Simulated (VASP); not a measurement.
Calculation: LDA (Ceperley-Alder, Perdew-Zunger) with spin-orbit coupling, VASP's LDA PAW potentials (set 64) (plane waves; VASP).

A VASP calculation is set up with these files.

### KPOINTS_OPT
```
k-points along high-symmetry lines
5
Line-mode
Reciprocal
  0.000000   0.000000   0.000000 ! GAMMA
  0.500000  -0.000000   0.000000 ! M

  0.500000  -0.000000   0.000000 ! M
  0.333333   0.333333   0.000000 ! K

  0.333333   0.333333   0.000000 ! K
  0.000000   0.000000   0.000000 ! GAMMA

  0.000000   0.000000   0.000000 ! GAMMA
  0.000000   0.000000   0.500000 ! A

  0.000000   0.000000   0.500000 ! A
  0.500000  -0.000000   0.500000 ! L

  0.500000  -0.000000   0.500000 ! L
  0.333333   0.333333   0.500000 ! H

  0.333333   0.333333   0.500000 ! H
  0.000000   0.000000   0.500000 ! A

  0.500000  -0.000000   0.500000 ! L
  0.500000  -0.000000   0.000000 ! M

  0.333333   0.333333   0.500000 ! H
  0.333333   0.333333   0.000000 ! K
```

File KPOINTS:
```
Automatic mesh
0
Gamma
9 9 5
0 0 0
```

### POSCAR
```
TiSe2
1
    1.7211662336    -2.9811474297    -0.0000000000
    1.7211662336     2.9811474297     0.0000000000
    0.0000000000     0.0000000000     5.7666863871
Ti Se
1 2
Direct
  1.0000000000   0.0000000000   0.0000000000
  0.3333330000   0.6666670000   0.2666374063
  0.6666670000   0.3333330000   0.7333625937
```

INCAR:
```
SYSTEM = TiSe2
PREC = Accurate
ENCUT = 400
EDIFF = 1E-6
NELM = 100
ALGO = Normal
LREAL = .FALSE.
LASPH = .TRUE.
ISMEAR = 0
SIGMA = 0.05
LMAXMIX = 4
LWAVE = .FALSE.
LCHARG = .FALSE.
LSORBIT = .TRUE.
MAGMOM = 0 0 0 0 0 0 0 0 0
GGA_COMPAT = .FALSE.
```

POTCAR, in this order: Ti_sv Se (LDA.64 set). Program: vasp_ncl.

What VASP printed:

**OUTCAR**
```
 ion  position               nearest neighbor table
   1  0.000  0.000  0.000-   2 2.51   3 2.51   3 2.51   2 2.51   3 2.51   2 2.51
   2  0.333  0.667  0.267-   1 2.51   1 2.51   1 2.51
   3  0.667  0.333  0.733-   1 2.51   1 2.51   1 2.51
  LATTYP: Found a hexagonal cell.
 ALAT       =     3.4423325233
 C/A-ratio  =     1.6752264193
 Subroutine PRICEL returns:
 Original cell was already a primitive cell.
 Subroutine GETGRP returns: Found 12 space group operations
The static configuration has the point symmetry D_3d.
The dynamic configuration has the point symmetry D_3d.
The overall configuration has the point symmetry D_3d.
 Subroutine INISYM returns: Found 12 space group operations
 Subroutine IBZKPT returns following result:
 Found     50 irreducible k-points:

 Following reciprocal coordinates:
            Coordinates               Weight
  0.000000  0.000000  0.000000      1.000000
  0.111111 -0.000000  0.000000      6.000000
  0.222222 -0.000000  0.000000      6.000000
  0.333333  0.000000  0.000000      6.000000
  0.444444 -0.000000  0.000000      6.000000
  0.111111  0.111111  0.000000      6.000000
...
```

OSZICAR:
```
       N       E                     dE             d eps       ncg     rms          rms(c)
DAV:   1     0.225118668378E+03    0.22512E+03   -0.95971E+03  3208   0.126E+03
DAV:   2     0.490801497609E+01   -0.22021E+03   -0.21041E+03  3496   0.383E+02
DAV:   3    -0.213476047830E+02   -0.26256E+02   -0.25298E+02  5064   0.122E+02
DAV:   4    -0.229963309431E+02   -0.16487E+01   -0.16441E+01  4456   0.259E+01
DAV:   5    -0.230857709367E+02   -0.89440E-01   -0.89431E-01  4432   0.482E+00    0.129E+01
DAV:   6    -0.219302287519E+02    0.11555E+01   -0.18324E+01  4304   0.481E+01    0.105E+01
DAV:   7    -0.206336090550E+02    0.12966E+01   -0.10302E+01  4256   0.355E+01    0.482E+00
DAV:   8    -0.203985981326E+02    0.23501E+00   -0.11348E+00  3976   0.119E+01    0.132E+00
DAV:   9    -0.203980456162E+02    0.55252E-03   -0.92877E-02  4120   0.210E+00    0.939E-01
DAV:  10    -0.203897494379E+02    0.82962E-02   -0.25864E-02  4072   0.180E+00    0.366E-01
DAV:  11    -0.203900734994E+02   -0.32406E-03   -0.50826E-03  4280   0.801E-01    0.161E-01
DAV:  12    -0.203897694026E+02    0.30410E-03   -0.20125E-03  4200   0.539E-01    0.625E-02
DAV:  13    -0.203897221825E+02    0.47220E-04   -0.17593E-04  4408   0.146E-01    0.182E-02
DAV:  14    -0.203897206112E+02    0.15713E-05   -0.16698E-05  4184   0.360E-02    0.614E-03
DAV:  15    -0.203897207618E+02   -0.15059E-06   -0.77549E-07  3024   0.742E-03
   1 F= -.20389721E+02 E0= -.20388882E+02  d E =-.167720E-02  mag=    -0.0000     0.0000     0.0000
       N       E                     dE             ncg
```

File OUTCAR:
```
------------------------ aborting loop because EDIFF is reached ----------------------------------------
  FORCE on cell =-STRESS in cart. coord.  units (eV):
  Direction    XX          YY          ZZ          XY          YZ          ZX
  --------------------------------------------------------------------------------------
  Total        0.0010486      0.0010486      0.0281603      0.0000000      0.0000000      0.0000000
  in kB        0.0283883      0.0283883      0.7624035      0.0000000      0.0000000      0.0000000
  external PRESSURE =       0.2730600 kB  Pullay stress =       0.0000000 kB
  volume of cell :       59.18
      direct lattice vectors                 reciprocal lattice vectors
     1.721166234 -2.981147430  0.000000000     0.290500703 -0.167720655  0.000000000
     1.721166234  2.981147430  0.000000000     0.290500703  0.167720655  0.000000000
     0.000000000  0.000000000  5.766686387     0.000000000  0.000000000  0.173409812
  FREE ENERGIE OF THE ION-ELECTRON SYSTEM (eV)
  ---------------------------------------------------
  free  energy   TOTEN  =       -20.3897207618 eV

  energy  without entropy=      -20.3880435574  energy(sigma->0) =      -20.38888216

 Ion:    1  E_soc:     -0.0127161

 Ion:    2  E_soc:     -0.0440817

 Ion:    3  E_soc:     -0.0440817
```
(Selected blocks of OUTCAR.)

The compound is TiSe2 in the 1T layered structure. It was relaxed first, which changed the volume by -9 %.
